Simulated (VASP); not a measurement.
A run of VASP 6.6.1:

File INCAR:

```
SYSTEM = AlSi2
ALGO     = Normal         ! electronic algorithm
DIPOL    = 0.5 0.5 0.492
EDIFF    = 1E-7           ! SCF threshold, eV
ENCUT    = 520            ! plane-wave cutoff, eV
GGA      = PE             ! functional
IDIPOL   = 3            
ISIF     = 2              ! what is computed and relaxed
ISMEAR   = 0              ! smearing method
LASPH    = .True.         ! aspherical terms in the spheres
LCHARG   = .True.         ! write CHGCAR
LDIPOL   = .True.       
LELF     = .True.         ! ELF
LREAL    = .False.        ! projectors in reciprocal space
LVACPOTAV= .True.       
LVHAR    = .True.       
LWAVE    = .False.        ! write WAVECAR
NBANDS   = 12             ! bands
NELM     = 100            ! most SCF steps
PREC     = Accurate       ! precision mode
SIGMA    = 0.1            ! smearing width, eV
```

KPOINTS

```
k-points
0
Gamma
  6 6 1
  0 0 0
```

File POSCAR:

```
AlSi2
1.0
    3.9782771400      0.0000000000      0.0000000000
   -1.9891385700      3.4452890600      0.0000000000
    0.0000000000      0.0000000000     15.0000000000
Al Si
1 2
Direct
    0.0000000000      0.0000000000      0.5250995400
    0.3333333300      0.6666666700      0.4749004600
    0.6666666700      0.3333333300      0.4749004600
```

Potentials or basis: VASP PAW PBE potentials, release 64 (Al, Si).

The run is started by

```bash
$ cat potpaw_PBE.64/Al/POTCAR potpaw_PBE.64/Si/POTCAR > POTCAR
$ mpirun -np 1 vasp_std > vasp.out
```

Hardware: 1 thread of Intel(R) Xeon(R) 6975P-C (Granite Rapids), with other jobs on the host.

Problem. How long does it take, and how much memory?

Solution. It took 24 s on 1 thread of Intel(R) Xeon(R) 6975P-C (Granite Rapids) (shared host), peak memory 0.3 GiB. Counts: scf iterations 23, k points 7.
